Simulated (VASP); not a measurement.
# 1 units of BaTiO3 (001), BaO faces on SrMoO3(001): relaxation and electronic structure, part 2 of 5

Aim: model 1 units of BaTiO3 (001), BaO faces on SrMoO3(001) by a slab and find how far its highest filled level lies below the vacuum.

VASP 6.6.1; PBE, no spin polarisation; plane waves and PAW (Sr_sv, O, Mo, Ba_sv, Ti).

So far: The starting structure; Relaxing the slab.

## (2) Relaxing the slab (continued)

Parts of OUTCAR (step 2):

```text
ion  position               nearest neighbor table
   1  0.000  0.000  0.266-   5 2.81   6 2.81   5 2.81   6 2.81   4 2.83   4 2.83   4 2.83   4 2.83
                            17 3.45  17 3.45  17 3.45  17 3.45   2 3.95
   2  0.000  0.000  0.382-   8 2.81   9 2.81   8 2.81   9 2.81   5 2.81   5 2.81   6 2.81   6 2.81
                             7 2.83   7 2.83   7 2.83   7 2.83  18 3.45  18 3.45  18 3.45  18 3.45
   3  0.000  0.000  0.499-   8 2.81   9 2.81  11 2.81  12 2.81   8 2.81  11 2.81   9 2.81  12 2.81
                            10 2.83  10 2.83  10 2.83  10 2.83  19 3.45  18 3.45  18 3.45  18 3.45
   4  0.500  0.500  0.266-  17 1.97   1 2.83   1 2.83   1 2.83   1 2.83
   5  0.000  0.500  0.324-  17 2.00  17 2.00   1 2.81   1 2.81   2 2.81   2 2.81
   6  0.500  0.000  0.324-  17 2.00  17 2.00   1 2.81   1 2.81   2 2.81   2 2.81
   7  0.500  0.500  0.382-  18 1.97  17 1.97   2 2.83   2 2.83   2 2.83   2 2.83
   8  0.000  0.500  0.441-  18 2.00  18 2.00   2 2.81   2 2.81   3 2.81   3 2.81
   9  0.500  0.000  0.441-  18 2.00  18 2.00   2 2.81   3 2.81   2 2.81   3 2.81
  10  0.500  0.500  0.499-  18 1.97  19 1.97   3 2.83   3 2.83   3 2.83   3 2.83
  11  0.000  0.500  0.557-  19 2.00  19 2.00   3 2.81   3 2.81  20 2.83  20 2.83
  12  0.500  0.000  0.557-  19 2.00  19 2.00   3 2.81   3 2.81  20 2.83  20 2.83
  13  0.500  0.500  0.616-  22 2.00  19 2.00  20 2.83  20 2.83  20 2.83  20 2.83
  14  0.000  0.500  0.675-  22 2.00  22 2.00  20 2.83  20 2.83  21 2.83  21 2.83
  15  0.500  0.000  0.675-  22 2.00  22 2.00  20 2.83  21 2.83  20 2.83  21 2.83
  16  0.500  0.500  0.734-  22 2.00  21 2.83  21 2.83  21 2.83  21 2.83
  17  0.500  0.500  0.324-   4 1.97   7 1.97   6 2.00   5 2.00   6 2.00   5 2.00   1 3.45   1 3.45
                             1 3.45   1 3.45   2 3.45   2 3.45   2 3.45   2 3.45
  18  0.500  0.500  0.441-   7 1.97  10 1.97   9 2.00   8 2.00   9 2.00   8 2.00   2 3.45   3 3.45
                             2 3.45   2 3.45   3 3.45   3 3.45   2 3.45   3 3.45
  19  0.500  0.500  0.557-  10 1.97  11 2.00  12 2.00  12 2.00  11 2.00  13 2.00   3 3.45   3 3.45
                             3 3.45   3 3.45  20 3.46  20 3.46  20 3.46  20 3.46
  20  0.000  0.000  0.616-  13 2.83  13 2.83  13 2.83  13 2.83  14 2.83  15 2.83  15 2.83  14 2.83
                            12 2.83  11 2.83  12 2.83  11 2.83  22 3.46  22 3.46  22 3.46  22 3.46
  21  0.000  0.000  0.734-  16 2.83  16 2.83  16 2.83  16 2.83  15 2.83  15 2.83  14 2.83  14 2.83
                            22 3.46  22 3.46  22 3.46  22 3.46  20 4.00
  22  0.500  0.500  0.675-  14 2.00  15 2.00  15 2.00  14 2.00  13 2.00  16 2.00  20 3.46  20 3.46
                            21 3.46  21 3.46  20 3.46  21 3.46  20 3.46  21 3.46

  LATTYP: Found a simple tetragonal cell.
 ALAT       =     4.0000000000
 C/A-ratio  =     8.4663513008

 Subroutine GETGRP returns: Found  8 space group operations
 (whereof  8 operations were pure point group operations)

The static configuration has the point symmetry C_4v.

 Found     15 irreducible k-points:

   k-points           NKPTS =     15   k-points in BZ     NKDIM =     15   number of bands    NBANDS=     97

   dimension x,y,z NGX =    20 NGY =   20 NGZ =  168
   dimension x,y,z NGXF=    40 NGYF=   40 NGZF=  336

   ENCUT  =  400.0 eV  29.40 Ry    5.42 a.u.   6.52  6.52 55.23*2*pi/ulx,y,z

   NELECT =     150.0000    total number of electrons

 k-points in reciprocal lattice and weights: Automatic mesh
   0.00000000  0.00000000  0.00000000       0.016
   0.12500000  0.00000000  0.00000000       0.062
   0.25000000  0.00000000  0.00000000       0.062
   0.37500000  0.00000000  0.00000000       0.062
   0.50000000  0.00000000  0.00000000       0.031
   0.12500000  0.12500000  0.00000000       0.062
   0.25000000  0.12500000  0.00000000       0.125
   0.37500000  0.12500000  0.00000000       0.125
   0.50000000  0.12500000  0.00000000       0.062
[...]
0.50000000  0.37500000  0.00000000       0.062
   0.50000000  0.50000000  0.00000000       0.016

 dipolmoment           0.000000      0.000000     -0.033094 electrons x Angstroem

 average (electrostatic) potential at core
       1 -39.8846       2 -39.7162       3 -39.5505       4 -73.2547       5 -74.7022
       6 -74.7022       7 -74.5720       8 -74.5636       9 -74.5636      10 -74.4327
      11 -74.4325      12 -74.4325      13 -73.4998      14 -73.5562      15 -73.5562
      16 -73.0512      17 -43.0425      18 -43.1427      19 -43.0366      20 -37.0012
      21 -37.7708      22 -29.0783

 E-fermi :   2.2645

 k-point     1 :       0.0000    0.0000    0.0000
  band No.  band energies     occupation
    ...
     76       1.0167      1.99999
     77       1.0167      1.99999
     78       1.8403      1.97166
     79       1.8403      1.97166
     80       2.0296      1.82572
     81       2.4229      0.34046
     82       2.5483      0.11067
     83       2.5483      0.11067
     84       2.7272      0.01939
     85       3.0905      0.00052
    ...

 k-point     2 :       0.1250    0.0000    0.0000
  band No.  band energies     occupation
    ...
     76       1.0738      1.99999
     77       1.2673      1.99991
     78       1.8534      1.96774
     79       1.9465      1.92019
     80       2.3225      0.71808
     81       2.5566      0.10229
     82       2.5582      0.10076
     83       2.5947      0.07099
     84       2.8873      0.00394
     85       3.0996      0.00047
    ...

 k-point     3 :       0.2500    0.0000    0.0000
  band No.  band energies     occupation
    ...
     74       1.7399      1.98952
     75       1.7835      1.98385
     76       1.9192      1.93869
     77       1.9486      1.91857
     78       1.9699      1.90015
     79       2.3751      0.49747
     80       2.5823      0.08003
     81       2.8531      0.00554
     82       2.9321      0.00252
     83       2.9501      0.00211
    ...

  Total       -5.9238795     -5.9238795     -7.2612627      0.0000000      0.0000000      0.0000000
  in kB      -17.5162259    -17.5162259    -21.4707134      0.0000000      0.0000000      0.0000000
  external PRESSURE =     -18.8343884 kB  Pullay stress =       0.0000000 kB

  energy-cutoff  :      400.00
  volume of cell :      541.85
      direct lattice vectors                 reciprocal lattice vectors
     4.000000000  0.000000000  0.000000000     0.250000000  0.000000000  0.000000000
     0.000000000  4.000000000  0.000000000     0.000000000  0.250000000  0.000000000
     0.000000000  0.000000000 33.865405203     0.000000000  0.000000000  0.029528659

 POSITION                                       TOTAL-FORCE (eV/Angst)
 -----------------------------------------------------------------------------------
      0.00000      0.00000      9.04897         0.000000     -0.000000     -0.000670
      0.00000      0.00000     12.91930         0.000000      0.000000     -0.006191
      0.00000      0.00000     16.91926        -0.000000     -0.000000      0.006301
      2.00000      2.00000      8.79449         0.000000     -0.000000     -0.002567
      0.00000      2.00000     10.83863         0.000000      0.000000     -0.008688
      2.00000      0.00000     10.83863         0.000000      0.000000     -0.008688
      2.00000      2.00000     12.86071        -0.000000     -0.000000     -0.016306
      4.00000      2.00000     14.85059         0.000000     -0.000000     -0.000000
      2.00000      0.00000     14.85059         0.000000     -0.000000     -0.000000
      2.00000      2.00000     16.85446        -0.000000     -0.000000      0.006853
      0.00000      2.00000     18.84315         0.000000     -0.000000      0.000827
      2.00000      0.00000     18.84315         0.000000      0.000000      0.000827
      2.00000      2.00000     20.93536         0.000000     -0.000000     -0.002369
      0.00000      2.00000     23.01328         0.000000     -0.000000      0.008586
      2.00000      0.00000     23.01328         0.000000     -0.000000      0.008586
      2.00000      2.00000     24.99768         0.000000     -0.000000     -0.007356
      2.00000      2.00000     10.82855         0.000000     -0.000000      0.017481
      2.00000      2.00000     14.85919         0.000000      0.000000     -0.009653
      2.00000      2.00000     18.88884         0.000000     -0.000000     -0.023248
      0.00000      0.00000     21.00015         0.000000     -0.000000      0.011097
      0.00000      0.00000     24.95019        -0.000000     -0.000000      0.006880
      2.00000      2.00000     23.05954         0.000000     -0.000000      0.018297
 -----------------------------------------------------------------------------------
    total drift:                               -0.000000     -0.000000      0.014171

  FREE ENERGIE OF THE ION-ELECTRON SYSTEM (eV)
  ---------------------------------------------------
  free  energy   TOTEN  =      -168.8449971386 eV

  energy  without entropy=     -168.6475223844  energy(sigma->0) =     -168.74625976

 reached required accuracy - stopping structural energy minimisation

 vacuum level on the upper side and lower side of the slab         3.407         3.854

 total charge
# of ion       s       p       d       tot
------------------------------------------
    1        1.997   5.766   0.191   7.954
    2        1.993   5.774   0.183   7.951
    3        1.994   5.775   0.182   7.950
    4        1.584   3.389   0.000   4.972
    5        1.585   3.489   0.000   5.075
    6        1.585   3.489   0.000   5.075
    7        1.587   3.471   0.000   5.058
    8        1.585   3.485   0.000   5.070
    9        1.585   3.485   0.000   5.070
   10        1.585   3.476   0.000   5.062
   11        1.587   3.480   0.000   5.067
   12        1.587   3.480   0.000   5.067
   13        1.586   3.456   0.000   5.043
   14        1.590   3.475   0.000   5.066
   15        1.590   3.475   0.000   5.066
   16        1.590   3.414   0.000   5.004
   17        0.459   0.738   4.291   5.488
   18        0.462   0.755   4.305   5.521
   19        0.451   0.727   4.261   5.439
   20        2.004   5.643   0.314   7.962
   21        2.006   5.615   0.320   7.942
   22        0.526   0.971   2.588   4.085
--------------------------------------------------
tot         32.520  76.829  16.636 125.985

[... 3 further parts left out ...]
```

This run has no spin polarisation, so a moment on Mo and Ti, if there is one, isn't seen. LASPH is off, so gradient terms of the non-spherical density inside the spheres are left out; for open d or f shells this can shift gaps and moments. Harder data sets than Ba_sv exist (the GW ones), and pressures, volumes and forces can shift noticeably with them. The data sets Mo and Ti keep the semicore shell frozen, which is cheaper and a little less accurate. The run keeps the 8 symmetry operations of its start, so it cannot find a distortion of lower symmetry.

Step by step (22 of 36):

```
step  energy less that of the first step (eV)  largest force (eV/Å)
   1                                   0.0000                1.4855
   3                                  -0.1841                0.7379
   4                                  -0.2555                0.4145
   6                                  -0.2846                0.3357
   8                                  -0.3041                0.2917
   9                                  -0.3095                0.2542
  11                                  -0.3195                0.2104
  13                                  -0.3347                0.3368
  14                                  -0.3421                0.1804
  16                                  -0.3470                0.2379
  18                                  -0.3516                0.1383
  19                                  -0.3527                0.1223
  21                                  -0.3550                0.1082
  23                                  -0.3561                0.0661
  24                                  -0.3563                0.0458
  26                                  -0.3564                0.0477
  28                                  -0.3564                0.0532
  29                                  -0.3565                0.0563
  31                                  -0.3566                0.0316
  33                                  -0.3566                0.0434
  34                                  -0.3566                0.0464
  36                                  -0.3566                0.0232
```

The atoms that moved most (Å):

```csv
atom,dx,dy,dz,length
O4,0.000,0.000,-0.206,0.206
Ti22,0.000,0.000,0.194,0.194
O14,0.000,0.000,0.148,0.148
O15,0.000,0.000,0.148,0.148
Mo17,0.000,0.000,-0.145,0.145
Ba20,0.000,0.000,0.135,0.135
O6,0.000,0.000,-0.134,0.134
O5,0.000,0.000,-0.134,0.134
```

The relaxed structure:

```xyz
22
Lattice="4.0000 0.0000 0.0000 0.0000 4.0000 0.0000 0.0000 0.0000 33.8654" Properties=species:S:1:pos:R:3
Sr    0.0000    0.0000    9.0490
Sr    0.0000    0.0000   12.9193
Sr    0.0000    0.0000   16.9193
O     2.0000    2.0000    8.7945
O     0.0000    2.0000   10.8386
O     2.0000    0.0000   10.8386
O     2.0000    2.0000   12.8607
O     0.0000    2.0000   14.8506
O     2.0000    0.0000   14.8506
O     2.0000    2.0000   16.8545
O     0.0000    2.0000   18.8431
O     2.0000    0.0000   18.8431
O     2.0000    2.0000   20.9354
O     0.0000    2.0000   23.0133
O     2.0000    0.0000   23.0133
O     2.0000    2.0000   24.9977
Mo    2.0000    2.0000   10.8286
Mo    2.0000    2.0000   14.8592
Mo    2.0000    2.0000   18.8888
Ba    0.0000    0.0000   21.0001
Ba    0.0000    0.0000   24.9502
Ti    2.0000    2.0000   23.0595
```

This step gave:

| Quantity | Value |
| --- | --- |
| electronic cycles | 320 |
| electrons | 150 |
| free energy (TOTEN) | -168.8450 eV |
| energy at zero smearing | -168.7463 eV |
| Fermi energy | 2.264 eV |
| labelled metallic, from the levels on this mesh | yes |
| dipole moment | 0, 0, -0.03309 e·Å |

The run ended after 36 ionic steps, 0.357 eV below its first step, once the forces on the free atoms met EDIFFG = -0.03.

Only the dipole across the slab is computed (IDIPOL = 3); zeros along the plane are no results.

VASP counts the dipole in electrons times Å, so a positive number points the physical dipole along −c.

Measured cost of this study's runs, whether or not they are used above (VASP, PBE, Ba2Sr3TiMo3O13, 22 atoms, k-mesh 8×8×1, cutoff 400 eV), all on 4 MPI ranks of AMD EPYC 7R43 (Zen 3), shared host:

| run | runs | wall time |
| --- | --- | --- |
| relaxation of atoms | 1 | 29 min |
| SCF and DOS | 1 | 11 min |
| SCF | 2 | 4.9 to 5.4 min each |

[end of part 2 of 5]

[Lines on the potential files, build, host, timing and source positions are cut from VASP's logs without a mark.]

[Logs are printed without paths, hosts, clocks, repeated set-up lines and the standing remarks that a program may print on its own settings, such as how far it seeks lower states.]

[Hosts, paths, dates, database ids (printed as entryN), source tags and the programs' standing remarks are cut or masked in the printed files.]

[In band tables of VASP the shares of atoms and orbitals are scaled to a sum of 1 inside the atoms' spheres.]

[Runs that stopped without an error message from VASP are left out.]
